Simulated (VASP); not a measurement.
Consider the following.

```xyz
2
Lattice="2.7974 0.0000 0.0000 0.0000 2.7974 0.0000 0.0000 0.0000 2.7974" Properties=species:S:1:pos:R:3 pbc="T T T"
Cr     0.0000     0.0000     0.0000
Cr     1.3987     1.3987     1.3987
```

The numbers are results of PBEsol GGA, VASP's PBE PAW potentials (set 64) (plane waves; VASP), not measurements. Numerical set-up: 500 eV cut-off, 13×13×13 Γ-centred mesh, first-order Methfessel-Paxton smearing of 0.10 eV, potentials Cr_pv.

The ions, cell shape and volume at an external pressure of 10.0 GPa are relaxed. Which structure does the run end with?

```xyz
2
Lattice="2.7827 0.0000 0.0000 0.0000 2.7827 0.0000 0.0000 0.0000 2.7827" Properties=species:S:1:pos:R:3 pbc="T T T"
Cr     0.0000     0.0000     0.0000
Cr     1.3914     1.3914     1.3914
```
Space group Im-3m (229), at a tolerance of 0.03 Å.

How do energy and volume change from the first to the last step?

The energy (σ→0) changes by +7.9 meV/atom and the volume by -1.6 %, in 3 ionic steps.

```
step  E(σ→0) (eV)  max force (eV/Å)  pressure (GPa)  volume (Å³)
----  -----------  ----------------  --------------  -----------
1        -20.4787             0.000            4.82        21.89
2        -20.3875             0.000           22.13        20.79
3        -20.4630             0.000            9.72        21.55
```

The crystal is non-magnetic bcc Cr in its two-atom cubic cell. This run relaxes it under an external pressure of 10 GPa. Symmetry was kept, so distortions that lower it aren't found. The run is not spin-polarised, so no magnetic state was tried.
